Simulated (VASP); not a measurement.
Data:

```
CELL_PARAMETERS angstrom
      1.81319    -3.06361     0.00000
      1.81319     3.06361     0.00000
      0.00000     0.00000     5.43818
ATOMIC_POSITIONS crystal
  Er 0.33333 0.66667 0.25000
  Er 0.69414 0.36080 0.75000
```

These are PBE GGA, VASP's PBE PAW potentials (set 64) (plane waves; VASP 6.6.1) values and carry that method's errors. Run with 400 eV cut-off, 11×11×6 Γ-centred mesh, first-order Methfessel-Paxton smearing of 0.10 eV, potentials Er_3.

The 4f electrons are frozen in the core of the lanthanide potential, so 4f levels, which can set the real gap, and their magnetism are missing.

Question: Estimate the energy per atom (σ→0), largest force, band gap (on the k-mesh) with the smallest direct gap where there is one.

Answer: 
```json
{
  "band gap (on the k-mesh)": "none (metal, semimetal or under 0.01 eV)",
  "energy per atom (σ→0)": "-4.491 eV/atom",
  "largest_force": "0.171 eV/Å"
}
```

Total energies compare only between runs with the same potentials, cut-off and functional.

The compound is Er in the hcp structure. The cell was not relaxed at this level, atoms are displaced from their ideal sites.
